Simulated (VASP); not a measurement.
FeF3, 4 atoms in the cell. Symmetry: Pm-3m, No. 221, cubic system. Conventional cell: a = 3.976 Å, b = 3.976 Å, c = 3.976 Å, α = 90.00°, β = 90.00°, γ = 90.00°. Around Fe (site symmetry m-3m) lie 6 F at 1.99 Å. Around F (site symmetry 4/mmm) lie 2 Fe at 1.99 Å. The cell comes from a database or a generator and needn't be the stable form of this composition.

```yaml
Program: VASP 6.6.1
Task: single point
Functional: r2SCAN
Potentials_or_basis: VASP PAW PBE potentials, release 64 (Fe, F)
Cutoff: 520 eV
k_mesh: 5 × 5 × 5
Occupations: gaussian, width 0.05 eV
Spin: collinear spin, ferromagnetic start
Starting_moments: "[3.0, 0.0, 0.0, 0.0] μB"
Hubbard_terms: Fe d U = 2 eV
Further_INCAR_settings: ALGO = Normal; EDIFF = 1e-06; NBANDS = 26
```

Potentials or basis: VASP PAW PBE potentials, release 64 (Fe, F).

Launch:

```sh
$ cat potpaw_PBE.64/Fe/POTCAR potpaw_PBE.64/F/POTCAR > POTCAR
$ mpirun -np 1 vasp_std > vasp.out
```

Hardware: 1 thread of Intel(R) Xeon(R) 6975P-C (Granite Rapids), on a shared host.

Estimate the wall time of this run.

Wall time 65 s on 1 thread of Intel(R) Xeon(R) 6975P-C (Granite Rapids), on a shared host, peak memory 0.2 GiB. Counts: scf iterations 16, k points 10.
